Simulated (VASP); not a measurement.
# ZrSn2 (P1) in VASP: single point with PBEsol

Aim: the single point of ZrSn2 with PBEsol.

Program: VASP 6.6.1. These are calculated values, not measurements. Logs are shortened: lines on timing, memory, paths and dates and some standing lists are left out, and cuts for length are marked.

## Step 1: The cell of the first run

The typed cell holds 6 atoms: a = 4.220 Å, b = 8.363 Å, c = 4.072 Å, α = 88.50°, β = 86.98°, γ = 77.42°.

## Step 2: Single point, PBEsol

The input, POSCAR:

```
ZrSn2
1.0
    4.2183480500      0.0743434200     -0.1099020200
    1.9622739000     -8.1290156000     -0.1102682900
    0.1090701300     -0.0277825700     -4.0701729900
Sn Zr
4 2
Direct
    0.7562350000      0.5035370000      0.8055540000
    0.2647560000      0.4906060000      0.3090730000
    0.4618730000      0.1403880000      0.7321650000
    0.5903660000      0.8992500000      0.2902520000
    0.0851200000      0.8068480000      0.7088690000
    0.9058890000      0.2419620000      0.2712320000
```

The input, INCAR.step1:

```
ALGO     = Normal         # electronic algorithm
EDIFF    = 1E-7           # SCF threshold, eV
ENCUT    = 520            # plane-wave cutoff, eV
GGA      = PS             # functional
ISIF     = 2              # what is computed and relaxed
ISMEAR   = -1             # smearing method
LASPH    = True           # aspherical terms in the spheres
LCHARG   = True           # write CHGCAR
LMAXMIX  = 4              # l up to which the mixer works
LREAL    = False          # projectors in reciprocal space
LWAVE    = False          # write WAVECAR
NBANDS   = 49             # bands
NELM     = 100            # most SCF steps
PREC     = Accurate       # precision mode
SIGMA    = 0.1            # smearing width, eV
```

The input, KPOINTS.step1:

```
Automatic mesh
0
Gamma
  5 3 5
  0.5 0 0
```

The input, INCAR.step2:

```
ALGO     = Normal         # electronic algorithm
EDIFF    = 1E-7           # SCF threshold, eV
ENCUT    = 520            # plane-wave cutoff, eV
GGA      = PS             # functional
ICHARG   = 11             # starting density
ISIF     = 2              # what is computed and relaxed
ISMEAR   = -5             # smearing method
LASPH    = True           # aspherical terms in the spheres
LCHARG   = False          # write CHGCAR
LMAXMIX  = 4              # l up to which the mixer works
LORBIT   = 10             # projections on sites
LREAL    = False          # projectors in reciprocal space
LWAVE    = False          # write WAVECAR
NBANDS   = 49             # bands
NEDOS    = 1001           # points of the DOS
NELM     = 100            # most SCF steps
PREC     = Accurate       # precision mode
SIGMA    = 0.1            # smearing width, eV
```

The input, KPOINTS.step2:

```
k-points
0
Gamma
  8 5 8
```

Potentials or basis: VASP PAW PBE potentials, release 64 (Sn_d, Zr_sv).

Launch:

```sh
> cat potpaw_PBE.64/Sn_d/POTCAR potpaw_PBE.64/Zr_sv/POTCAR > POTCAR
> cp INCAR.step1 INCAR
> cp KPOINTS.step1 KPOINTS
> mpirun -np 1 vasp_std > vasp.out
> cp INCAR.step2 INCAR
> cp KPOINTS.step2 KPOINTS
> mpirun -np 1 vasp_std > vasp.out
```

OUTCAR:

```text
EDIFF = 1E-7
   ENCUT = 520
   GGA = PS
   ICHARG = 11
   ISIF = 2
   ISMEAR = -5
   LASPH = True
   LORBIT = 10
   LREAL = False
   NELM = 100
   PREC = Accurate

 ion  position               nearest neighbor table
   1  0.756  0.504  0.806-   6 2.84   2 2.86   2 2.86   2 2.99   2 3.03   6 3.07   5 3.15   5 3.40
                             3 3.55
   2  0.265  0.491  0.309-   6 2.84   1 2.86   1 2.86   1 2.99   1 3.03   6 3.03   5 3.07   3 3.33
                             5 3.54   3 3.73
   3  0.462  0.140  0.732-   4 2.68   6 2.83   4 2.99   6 3.04   6 3.12   6 3.21   2 3.33   5 3.39
                             5 3.50   1 3.55   2 3.73
   4  0.590  0.899  0.290-   3 2.68   5 2.73   5 2.88   3 2.99   5 3.07   6 3.41   5 3.48   6 3.60

   5  0.085  0.807  0.709-   4 2.73   4 2.88   4 3.07   2 3.07   1 3.15   3 3.39   1 3.40   4 3.48
                             3 3.50   2 3.54
   6  0.906  0.242  0.271-   3 2.83   2 2.84   1 2.84   2 3.03   3 3.04   1 3.07   3 3.12   3 3.21
                             4 3.41   4 3.60

  Warning from LATTYP: Got some problem with cell dimensions!
  Tried to take original basis but could not verify dimensions!
  LATTYP: Found a triclinic cell.
 ALAT       =     4.2204342986
 B/A-ratio  =     2.0158910435
 C/A-ratio  =     0.9647653829
 COS(alpha) =     0.0004811823
 COS(beta)  =     0.0526842463
 COS(gamma) =     0.2820252237

  Lattice vectors:

 A1 = (  -4.2183480500,  -0.0743434200,   0.1099020200)
 A2 = (  -2.2560741500,  -8.2033590200,  -0.0003662700)
 A3 = (  -0.1090701300,   0.0277825700,   4.0701729900)

Analysis of symmetry for initial positions (statically):
=====================================================================
 Subroutine PRICEL returns:
 Original cell was already a primitive cell.

 Routine SETGRP: Setting up the symmetry group for a
 triclinic supercell.

 Subroutine GETGRP returns: Found  1 space group operations
 (whereof  1 operations were pure point group operations)
 out of a pool of  2 trial point group operations.

The static configuration has the point symmetry C_1 .

Analysis of symmetry for dynamics (positions and initial velocities):
=====================================================================
 Subroutine PRICEL returns:
 Original cell was already a primitive cell.

 Routine SETGRP: Setting up the symmetry group for a
 triclinic supercell.

 Subroutine GETGRP returns: Found  1 space group operations
 (whereof  1 operations were pure point group operations)
 out of a pool of  2 trial point group operations.
[... 118 lines left out ...]
   ISYM   =      2    0-nonsym 1-usesym 2-fastsym
   POTIM  = 0.5000    time-step for ionic-motion
   TEBEG  =    0.0;   TEEND  =   0.0 temperature during run
   PSTRESS=    0.0 pullay stress
   NELECT =      80.0000    total number of electrons
   NUPDOWN=      -1.0000    fix difference up-down
   EMIN   =  10.00;   EMAX   =-10.00  energy-range for DOS
   EFERMI =   0.00;   METHOD = LEGACY
   ISMEAR =    -5;   SIGMA  =   0.10  broadening in eV -4-tet -1-fermi 0-gaus
   EFERMI_NEDOS =   21; number of points for ismear=-14 and -15
   IALGO  =     38    algorithm
   IMIX   =      4    mixing-type and parameters
     AMIX     =   0.40;   BMIX     =  1.00
     AMIX_MAG =   1.60;   BMIX_MAG =  1.00
  volume/ion in A,a.u.               =      23.34       157.53
  Fermi-wavevector in a.u.,A,eV,Ry     =   1.358317  2.566848 25.103108  1.845026
  Thomas-Fermi vector in A             =   2.485161
   LORBIT       =     10    0 simple, 1 ext, 2 COOP (PROOUT), +10 PAW based schemes
   GGA     = PS    functional components
   LHFCALC =     F    Hartree Fock is set to
   AEXX    =    0.0000 exact exchange contribution
   IVDW    =     0    specifies the selected vdW correction
   LEPSILON=     F    determine dielectric tensor
   LRPA    =     F    only Hartree local field effects (RPA)
 non-spin polarized calculation
 Fermi weights with tetrahedron method with Bloechl corrections
  energy-cutoff  :      520.00
  volume of cell :      140.06
 maximum number of plane-waves:      3792

 number of electron      80.0000002 magnetization

 Free energy of the ion-electron system (eV)
  ---------------------------------------------------
  ext. energy  EPLUGINS =         0.00000000
  ---------------------------------------------------
  free energy    TOTEN  =       -36.78568191 eV

  energy without entropy =      -36.78568191  energy(sigma->0) =      -36.78568191

 E-fermi :   9.6338     XC(G=0): -11.1562

 val. band max:        9.7037353206   @ k =   0.0000  -0.0000   0.1250
 cond. band min:       9.5266981388   @ k =   0.2500   0.2000   0.3750
 fundamental gap:     -0.1770371818
 Fermi energy:         9.6338062721

 k-point     1 :       0.0000    0.0000    0.0000
  band No.  band energies     occupation
      1     -39.7857      2.00000
      2     -39.5233      2.00000
      3     -17.9131      2.00000
      4     -17.8596      2.00000
      5     -17.7933      2.00000
      6     -17.6903      2.00000
[... 1237 lines left out ...]
     48      12.7058      0.00000
     49      13.0126      0.00000

 [... further k-points ...]
[... 5 lines left out ...]
  --------------------------------------------------------------------------------------
  -------------------------------------------------------------------------------------
  Total        0.5980308      0.7213778      3.7906152     -1.6253123     -0.2923553      2.3604597
  in kB        6.8410616      8.2520669     43.3620367    -18.5924567     -3.3443443     27.0020389
  external PRESSURE =      19.4850551 kB  Pullay stress =       0.0000000 kB

 VOLUME and BASIS-vectors are now :
 -----------------------------------------------------------------------------
  energy-cutoff  :      520.00
  volume of cell :      140.06
      direct lattice vectors                 reciprocal lattice vectors
     4.218348050  0.074343420 -0.109902020     0.236210934  0.056938681  0.005941186
     1.962273900 -8.129015600 -0.110268290     0.002182253 -0.122501484  0.000894661
     0.109070130 -0.027782570 -4.070172990    -0.006437243  0.001781338 -0.245874464

 POSITION                                       TOTAL-FORCE (eV/Angst)
 -----------------------------------------------------------------------------------
      4.26600     -4.05942     -3.41738         0.102187     -1.236526      0.650345
      2.11325     -3.97705     -1.34118         0.355363     -1.416686      0.223126
      2.30368     -1.12722     -3.04628        -0.599725     -0.725673     -1.910694
      4.28660     -7.27419     -1.34542        -0.833661      0.985330      2.619446
      2.01964     -6.57225     -2.98354         0.972159      0.418045     -1.893545
      4.32573     -1.90710     -1.23020         0.003677      1.975509      0.311322
 -----------------------------------------------------------------------------------
    total drift:                                0.001084      0.005081     -0.002402

  FREE ENERGIE OF THE ION-ELECTRON SYSTEM (eV)
  ---------------------------------------------------
  free  energy   TOTEN  =       -36.7856819092 eV

  energy  without entropy=      -36.7856819092  energy(sigma->0) =      -36.78568191

 total charge

# of ion       s       p       d       tot
------------------------------------------
    1        1.164   1.251  10.011  12.426
    2        1.163   1.269  10.013  12.446
    3        1.168   1.283  10.003  12.453
    4        1.177   1.304  10.002  12.483
    5        2.136   5.944   1.671   9.752
    6        2.141   5.952   1.769   9.862
--------------------------------------------------
tot          8.949  17.003  43.470  69.421
```

Run time: 9.1 min. Hardware: 1 thread of Intel Xeon Platinum 8488C (Sapphire Rapids), shared host; peak memory 0.85 GiB.

What came out:

```yaml
Valence_electrons_inside_the_program's_atomic_spheres: Sn 12.43, 12.45, 12.48 (each value once); Zr 9.75, 9.86
```

Caveat: the PAW data sets were made with another functional, which shifts forces and pressure a little; spin-orbit coupling is left out, which moves the levels of the heavy elements; tetrahedron occupations give inexact forces and stress in metals.
